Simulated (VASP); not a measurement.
Output of a VASP run:

### OSZICAR
```
       N       E                     dE             d eps       ncg     rms          rms(c)
DAV:   1     0.116371943453E+03    0.11637E+03   -0.89833E+03  1464   0.126E+03
DAV:   2     0.132247308453E+00   -0.11624E+03   -0.11012E+03  1636   0.289E+02
DAV:   3    -0.487523397686E+01   -0.50075E+01   -0.49838E+01  1761   0.617E+01
DAV:   4    -0.491410558823E+01   -0.38872E-01   -0.38864E-01  1616   0.568E+00
DAV:   5    -0.491468666271E+01   -0.58107E-03   -0.58106E-03  1766   0.685E-01    0.117E+01
DAV:   6    -0.447194301819E+01    0.44274E+00   -0.92687E-01  2169   0.152E+01    0.873E+00
DAV:   7    -0.446327548511E+01    0.86675E-02   -0.20770E-01  1486   0.382E+00    0.373E+00
DAV:   8    -0.446110060433E+01    0.21749E-02   -0.25272E-02  1596   0.241E+00    0.331E-01
DAV:   9    -0.446074130702E+01    0.35930E-03   -0.36800E-03  1706   0.107E+00    0.120E-01
DAV:  10    -0.446073845451E+01    0.28525E-05   -0.29758E-04  1556   0.258E-01    0.621E-02
DAV:  11    -0.446074507548E+01   -0.66210E-05   -0.31238E-05  1681   0.482E-02    0.605E-02
DAV:  12    -0.446075906138E+01   -0.13986E-04   -0.31149E-05  1501   0.479E-02    0.381E-02
DAV:  13    -0.446076246513E+01   -0.34038E-05   -0.30055E-05  1466   0.693E-02    0.408E-02
DAV:  14    -0.446076217075E+01    0.29439E-06   -0.30960E-06  1611   0.145E-02    0.247E-02
DAV:  15    -0.446076153208E+01    0.63867E-06   -0.18548E-06  1576   0.870E-03    0.974E-03
DAV:  16    -0.446076144263E+01    0.89450E-07   -0.10809E-07  1158   0.289E-03
   1 F= -.51198935E+01 E0= -.51199409E+01  d E =0.142293E-03
```

**OUTCAR**
```
------------------------ aborting loop because EDIFF is reached ----------------------------------------
 Edisp (eV)   -0.65913
  FORCE on cell =-STRESS in cart. coord.  units (eV):
  Direction    XX          YY          ZZ          XY          YZ          ZX
  --------------------------------------------------------------------------------------
  Total       1.22517     1.22517     1.22517    -0.00000     0.00000     0.00000
  in kB      40.14581    40.14581    40.14581    -0.00000     0.00000     0.00000
  external pressure =       40.15 kB  Pullay stress =        0.00 kB
  volume of cell :       48.90
      direct lattice vectors                 reciprocal lattice vectors
     0.000000000  2.902321572  2.902321572    -0.172275879  0.172275879  0.172275879
     2.902321572  0.000000000  2.902321572     0.172275879 -0.172275879  0.172275879
     2.902321572  2.902321572  0.000000000     0.172275879  0.172275879 -0.172275879
  FREE ENERGIE OF THE ION-ELECTRON SYSTEM (eV)
  ---------------------------------------------------
  free  energy   TOTEN  =        -5.1198934777 eV

  energy  without entropy=       -5.1200357708  energy(sigma->0) =       -5.11994091
```
(Selected blocks of OUTCAR.)

File POSCAR:
```
HgS
1
    0.0000000000     2.9023215718     2.9023215718
    2.9023215718     0.0000000000     2.9023215718
    2.9023215718     2.9023215718     0.0000000000
Hg S
1 1
Direct
  0.0000000000   0.0000000000   0.0000000000
  0.2500000000   0.2500000000   0.2500000000
```

Reconstruct the remaining input files.

One answer among several that fit: the input of the run itself, PBE GGA with D3 dispersion (Becke-Johnson damping), plane waves, VASP's PBE PAW potentials (set 64).

KPOINTS:
```
Automatic mesh
0
Gamma
11 11 11
0 0 0
```

### INCAR
```
ALGO  =  Normal
EDIFF  =  1E-7
ENCUT  =  520
GGA  =  PE
ISIF  =  2
ISMEAR  =  1
IVDW  =  12
LASPH  =  .True.
LCHARG  =  .False.
LMAXMIX  =  6
LREAL  =  .False.
LWAVE  =  .False.
NELM  =  100
PREC  =  Accurate
SIGMA  =  0.1
SYSTEM  =  HgS
```

POTCAR, in this order: Hg S (PBE.64 set). Program: vasp_std.

The compound is HgS in the zinc blende structure, metacinnabar; cinnabar is the stable form. This cell is one point of a volume scan, at 0.94 of the reference volume.
